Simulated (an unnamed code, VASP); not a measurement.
# AgPd (Ag-Pd stack, (111) layers) in two plane-wave programs, part 2 of 2

Wanted: the spread between two codes on one cell, functional and k mesh. The cell is taken from a series of runs on this material, whose earlier steps may have relaxed, scaled, displaced or heated it; both programs get it as it stands.

VASP 6.6.1 and the unnamed code.

So far: The starting structure; VASP: zone-centre phonons, PBEsol.

### 3. The unnamed code: zone-centre phonons, PBEsol

Level of this step: the unnamed code beside VASP: Kohn-Sham DFT, plane waves, PBEsol (unnamed code).

The unnamed code runs on its default PAW (the set named soft_2) files.

The same cell, functional, mesh and smearing now go to the unnamed code, which takes its cutoff from its data sets.

Contents of input.yaml:

```yaml
crystal:
  lattice:
    - [2.7218240269, -2.8565e-06, 0.0]
    - [-1.3609095397, 2.3571701802, 0.0]
    - [0.0, 0.0, 28.2917840871]
  atoms:
    - { symbol: Ag, position: [0.0, 0.0, 0.1935123776] }
    - { symbol: Pd, position: [0.3333333333, 0.6666666667, 0.2746761947] }
  periodic: [true, true, false]
kpoints:
  mp_grid: { grid: [6, 6, 1] }
hamiltonian:
  xc: pbesol
scf:
  occupations: { method: methfessel_paxton, width: 0.2 }
output:
  eigenvalues: true
phonons:
  method: dfpt
  qmesh: [2, 2, 1]
  temperatures: { t_max: 1000, t_step: 50 }
  qpath:
    path:
      - [0.0, 0.0, 0.0]
      - [0.5, 0.0, 0.0]
      - [0.33333333, 0.33333333, 0.0]
      - [0.0, 0.0, 0.0]
    npoints: 10
```

The run is started by

```bash
$ dft run input.yaml --threads 4 --pin off --max-ram 16384MiB --backend cpu --events-out ev --progress --plain --runs-dir out
```

Numbers of over 12 decimals in the logs are rounded to 6 here.

The log of the run:

```text
Engine: dft, aarch64-unknown-linux-gnu
Pseudopotentials: kind: paw
Pseudopotential: Ag, paw, valence charge 19, recommended cutoff 420 eV (normal), Ag.paw
Pseudopotential: Pd, paw, valence charge 18, recommended cutoff 420 eV (normal), Pd.paw
Functional definition: PBEsol
  exchange = pbesol_x
  correlation = pbesol_c
Crystal: 2 atoms, lattice volume = 181.514 Å³
Basis set: ecut = 420 eV, 3593 PW (Γ), exchange–correlation on 40×40×384 points (8 copies of the dense FFT grid, shifted against one another)
Bands: 23, of which v1, the nominal top of the filled ones, is band 19 counted from 1 (18 counted from 0)
Symmetry: 6 space group operations
k-points: 7 of 36 (time reversal used)
Non-local potential: Ag, projectors of the file, l = 0: 3, l = 1: 2, l = 2: 2, l = 3: 1
Non-local potential: Pd, projectors of the file, l = 0: 2, l = 1: 2, l = 2: 2, l = 3: 1
PAW form: soft (Blöchl's): semilocal exchange-correlation on the pseudo side does not see the compensation charge
PAW frozen core: Ag, regenerated for the run's functional, and the local potential with it (the file was generated under x = pbe(κ = 0.804, μ = 0.219515), c = pbe(β = 0.066725))
PAW frozen core: Pd, regenerated for the run's functional, and the local potential with it (the file was generated under x = pbe(κ = 0.804, μ = 0.219515), c = pbe(β = 0.066725))
PAW one-centre angular grid: Ag, 590 points (default); XC on 64 Gauss nodes
PAW one-centre angular grid: Pd, 590 points (default); XC on 64 Gauss nodes
Initial density: superposition of atomic densities (neutral atoms: chi_scale 0, normalization atom), corrected by the library's trained network
Initial wavefunctions: pseudopotential atomic-orbital guess
Functional: x = pbesol(κ = 0.804, μ = 0.123457), c = pbesol(β = 0.046)
SCF iter   1: F=—  HF=-14427.926784 eV  |F-HF|=—  |Δ(HF+E_count)|=         —  Δρ=4.92e-3  dr2=5.43e-1  ethr=1.77e-3  ⟨swp⟩=11.6  Hψ=1217  notcnv=0
preconditioner: auto → LDOS  [insulator: Δε(μ)=0.139 eV  Ē_g=8.449 eV  σ=0.200 eV  W_gap=0.53  n_scr=18 (ndim 8)  ℏωp=12.6 eV  f_vac=0.779  D(μ)=3.17/eV (n_scr^D=16)  ε∞_Penn≈3.2  β→1.0]
SCF iter   2: F=—  HF=-14427.900747 eV  |F-HF|=—  |Δ(HF+E_count)|=   2.60e-2  S|Δr|=    0.00e0  Δρ=3.27e-3  dr2=1.15e-1  ethr=1.47e-3  ⟨swp⟩=2.1  Hψ=252  notcnv=0  defer=2
SCF iter   3: F=—  HF=-14427.899337 eV  |F-HF|=—  |Δ(HF+E_count)|=   1.41e-3  S|Δr|=    0.00e0  Δρ=1.83e-3  dr2=1.99e-2  ethr=3.12e-4  ⟨swp⟩=2.1  Hψ=222  notcnv=0  defer=2
SCF iter   4: F=—  HF=-14427.898096 eV  |F-HF|=—  |Δ(HF+E_count)|=   1.24e-3  S|Δr|=    0.00e0  Δρ=4.81e-4  dr2=1.28e-3  ethr=5.38e-5  ⟨swp⟩=3.3  Hψ=297  notcnv=0  defer=2
SCF iter   5: F=—  HF=-14427.898073 eV  |F-HF|=—  |Δ(HF+E_count)|=   2.37e-5  S|Δr|=    0.00e0  Δρ=2.37e-4  dr2=3.13e-4  ethr=3.46e-6  ⟨swp⟩=3.1  Hψ=317  notcnv=0  defer=2
SCF iter   6: F=—  HF=-14427.898031 eV  |F-HF|=—  |Δ(HF+E_count)|=   4.20e-5  S|Δr|=    0.00e0  Δρ=1.19e-4  dr2=5.97e-5  ethr=8.45e-7  ⟨swp⟩=2.7  Hψ=281  notcnv=0  defer=2
SCF iter   7: F=—  HF=-14427.898043 eV  |F-HF|=—  |Δ(HF+E_count)|=   1.25e-5  S|Δr|=    0.00e0  Δρ=9.74e-5  dr2=1.85e-5  ethr=1.61e-7  ⟨swp⟩=2.9  Hψ=342  notcnv=0  defer=2
SCF iter   8: F=—  HF=-14427.898056 eV  |F-HF|=—  |Δ(HF+E_count)|=   1.24e-5  S|Δr|=    0.00e0  Δρ=2.22e-5  dr2=1.55e-6  ethr=4.99e-8  ⟨swp⟩=2.7  Hψ=266  notcnv=0  defer=2
SCF iter   9: F=—  HF=-14427.898161 eV  |F-HF|=—  |Δ(HF+E_count)|=   1.05e-4  S|Δr|=    0.00e0  Δρ=1.22e-5  dr2=4.29e-7  ethr=4.18e-9  ⟨swp⟩=3.1  Hψ=333  notcnv=0  defer=2
SCF iter  10: F=—  HF=-14427.898161 eV  |F-HF|=—  |Δ(HF+E_count)|=   9.91e-8  S|Δr|=    0.00e0  Δρ=2.84e-6  dr2=3.66e-8  ethr=1.16e-9  ⟨swp⟩=2.9  Hψ=294  notcnv=0  defer=2
SCF iter  11: F=—  HF=-14427.898161 eV  |F-HF|=—  |Δ(HF+E_count)|=   2.85e-8  S|Δr|=    0.00e0  Δρ=2.01e-6  dr2=8.26e-9  ethr=9.88e-11  ⟨swp⟩=3.4  Hψ=317  notcnv=0  defer=2
SCF iter  12: F=—  HF=-14427.898161 eV  |F-HF|=—  |Δ(HF+E_count)|=   1.74e-9  S|Δr|=    0.00e0  Δρ=6.69e-7  dr2=1.19e-9  ethr=2.23e-11  ⟨swp⟩=3.7  Hψ=356  notcnv=0  defer=2
SCF iter  13: F=—  HF=-14427.898161 eV  |F-HF|=—  |Δ(HF+E_count)|=   1.87e-9  S|Δr|=    0.00e0  Δρ=3.28e-7  dr2=2.46e-10  ethr=3.21e-12  ⟨swp⟩=3.0  Hψ=327  notcnv=0  defer=2
SCF iter  14: F=—  HF=-14427.898161 eV  |F-HF|=—  |Δ(HF+E_count)|=  2.44e-10  S|Δr|=    0.00e0  Δρ=1.36e-7  dr2=3.09e-11  ethr=1.00e-12  ⟨swp⟩=3.6  Hψ=345  notcnv=0  defer=2
SCF iter  15: F=-14427.898161 eV  HF=-14427.898161 eV  |F-HF|=3.64e-11  |Δ(HF+E_count)|=  3.71e-10  S|Δr|=    0.00e0  Δρ=2.62e-8  dr2=5.16e-12  ethr=1.00e-12  ⟨swp⟩=16.4  Hψ=1196  notcnv=0
SCF 1 converged in 15 iterations: F = -14427.898161 eV  dr2 = 5.16e-12
  greatest PAW one-centre occupation: 1.001 electrons in one spin orbital (limit 2), on the Ag atom at site 0 (counted from 0), in its partial waves of l = 0
phonons: the bands overlap, so this run is a metal and interpolates without the dipole-dipole term. If the crystal is really an insulator or semiconductor, its LO-TO splitting is missing
NSCF: frozen V_eff on 7 k-points
WARN: eigensolver did not converge (k=5): 1 band(s) unlocked after 2 eigensolves, warm-restarted (20 sweeps on the last) at ethr=1.82e-12 eV (storage-precision floor; scheduled 1.00e-12 eV) (lowest unlocked band 22, counted from 0; max residual 8.42e-5 eV among the unlocked bands, 8.42e-5 eV over every band; other slots of this pass that fall short are told together in one closing line; warning suppressed until the next SCF loop or pass starts)
WARN: eigensolver did not converge in 2 slots of this pass, the one above among them; of largest residual over every band (k=5): 1 band(s) unlocked (lowest unlocked band 22, counted from 0; max residual 8.42e-5 eV among the unlocked bands, 8.42e-5 eV over every band); of lowest unlocked band (k=5): band 22
NSCF: frozen V_eff on 20 k-points
DFPT response loops at q = (0, 0, 0) (fractional): preconditioner auto → none (partly filled bands, converged f_vac=0.778); β = 0.50; Broyden in place of MSR1
NSCF: frozen V_eff on 40 k-points
DFPT response loops at q = (0, -0.5, 0) (fractional): mixed as the last ones told, above
SCF converged after 15 iterations
Stability not checked: this state was not tested for a lower state beside it, because cold or Methfessel-Paxton smearing, or corrected tetrahedra, fill the levels in a way that the test cannot read (fill_not_monotonic; see scf.lower_state_search)
Free energy (F): -14427.898161 eV
Harris-Foulkes:  -14427.898161 eV  (|F-HF|=3.64e-11)
Internal energy: -14427.880973 eV  (E = F + TS)
E sigma→0 (E₀):  -14427.893864 eV
Entropy (-TS):   -0.017188 eV (-8.594 meV/atom)
Fermi energy:    -5.380332 eV
--- Per-component energies (eV) ---
  E_band       = -1229.311583
  E_kinetic    = 1042.209934
  E_local      = -113523.488569  (includes V_loc(G=0)·N_el)
  E_nonlocal   = 302.741348
  E_hartree    = 56067.943444
  E_xc         = -350.370901
  E_vxc        = -444.159990  (∫ρ·V_xc dr)
  E_paw        = -7520.401983  (= ΣΔE_a)
  E_vpaw       = -742.501552  (= ΣTr[D̂ρ^β])
  E_aug_tail   = 0.000499  (compensation charges beyond the density's cutoff)
  E_ewald      = 49552.859991
  E_core_change = 0.625263  (= ΣΔE_core)
  E_smearing   = -0.017188  (= −TS)
  E_closure    = -0.000000  (closes the sum)
  Σ components = -14427.898161   (vs F -14427.898161, Δ=0.00e0)
--- Band table (eV; the first three rows and the last of 7) ---
  k-point 0: bands = [... 15 lower, -7.2711, -7.2711, -6.3622, -5.4622, -5.4622, -4.0660, -0.4511, 0.2343]
  k-point 1: bands = [... 15 lower, -7.5430, -6.7500, -6.4730, -5.5614, -5.4178, -2.3871, 0.2971, 0.9763]
  k-point 2: bands = [... 15 lower, -6.8244, -6.1315, -5.7636, -5.4370, -3.5933, 0.3850, 2.4736, 3.1566]
  k-point 6: bands = [... 15 lower, -6.9165, -6.8828, -5.8113, 0.9343, 1.0905, 1.3491, 3.2794, 3.9319]
--- Phonons (Γ-DFPT): 4 representative perturbations + reference (Σ response iterations 21) ---
  ASR residual: 2.972e-5 → 0.000e0 eV/Å²; symmetrization residual: 7.606e-5 eV/Å²
  ASR residual per site (eV/Å²): 1.25e-5 2.97e-5
  Γ frequencies (cm⁻¹): 0.00 0.00 0.00 59.07 59.07 159.07
--- Phonons (arbitrary-q DFPT): 2 irreducible q on the 2×2×1 mesh ---
  q = [0.0000, 0.0000, 0.0000] (star 1, of the zone-centre solve; hermiticity 1.53e-5, symmetrization 7.63e-6): -0.00 -0.00 0.00 59.07 59.07 159.07
  q = [0.0000, -0.5000, 0.0000] (star 3, 6 solved perturbations in 106 linear systems a pass and spin channel, the states on 20 of 36 k-point pairs; hermiticity 1.13e-5, symmetrization 1.23e-6): 71.47 117.55 121.29 147.14 165.88 222.47
  sum rule: each row above includes the acoustic sum rule's correction from the zone centre's row sums; it moved no ω² by more than (0.28 cm⁻¹)²
  mesh force constants: q→R imaginary residual 1.44e-17; ASR residual 2.972e-5 → 0.000e0 eV/Å²; symmetrization residual 8.882e-15 eV/Å²
  interpolated dispersion: 31 rows × 6 modes
  density of states and harmonic sums: on the 26×26×1 q-mesh, interpolated from the force constants of a 2×2×1 supercell (no non-analytic term)
  largest difference from the sums on the solved wave vectors: F 1.39e-1 eV, S 1.96e-4 and C_V 5.74e-5 eV/K
  zero-point energy: 0.046252 eV/cell   skipped modes (ω ≤ 0): 10, of them read as no rigid motion or as one in doubt: 7 (7.988e-2 modes/cell left out, lowest -13.52 cm⁻¹)   left out of the sums: 1.41e-2 of the cell's modes: C_V's classical limit lies that fraction below 3 k_B per atom; for a crystal, a wire or a layer, F and S can be off by more, and a phonons.interpolated_qmesh denser along its periods is the remedy for the sampling
```

The job ended after 26 s (4 threads of Arm Neoverse V2, shared host; peak memory 0.74 GiB).

The column dr2 measures how far the density is from self-consistency, as an energy; F and HF (Harris–Foulkes) agree once it is small.

### 4. Differences

Known differences besides the potentials themselves: the unnamed code cuts the interaction across the vacuum, VASP repeats the sheet without a dipole correction; VASP's run holds the zone centre alone; the data sets hold 37 valence electrons in the unnamed code (on its default PAW (the set named soft_2) files) and 21 in VASP; the cutoff is 420 eV in the unnamed code and 500 eV in VASP; the unnamed code makes its cores anew for this functional, VASP keeps those of its PBE data sets. Total energies have different zeros and are not compared.

The two programs side by side:

| quantity | unnamed code | VASP | difference |
| --- | --- | --- | --- |
| optical mode 1 to 2 (cm⁻¹) | 59.1 | 59.2 | -0.24 % |
| optical mode 3 (cm⁻¹) | 159.1 | 158.6 | +0.28 % |

Modes are paired by rising frequency, not by their patterns, so a pair may set unlike modes beside each other; they are those without the splitting of longitudinal modes. Where the cell holds vacuum, a pressure given here is an average over it and none of the material.

### 5. Results

* r.m.s. difference of the optical zone-centre modes, each program's sorted by frequency (zone-centre phonons, PBEsol): 0.29 cm⁻¹

The r.m.s. difference of the optical zone-centre modes, each program's sorted by frequency is 0.29 cm⁻¹ (zone-centre phonons, PBEsol). The data sets hold unlike numbers of valence electrons (37 in the unnamed code and 21 in VASP), so part of the differences may come from the potentials. How closely two codes agree says nothing of how well the functional describes the real material.

[Lines on the potential files, build, host, timing and source positions are cut from VASP's logs without a mark.]

[Logs are printed without paths, hosts, clocks, repeated set-up lines and the standing remarks that a program may print on its own settings, such as how far it seeks lower states.]

[Hosts, paths, dates, database ids (printed as entryN), source tags and the programs' standing remarks are cut or masked in the printed files.]

[VASP runs that did not converge can be left out without a line of their own.]
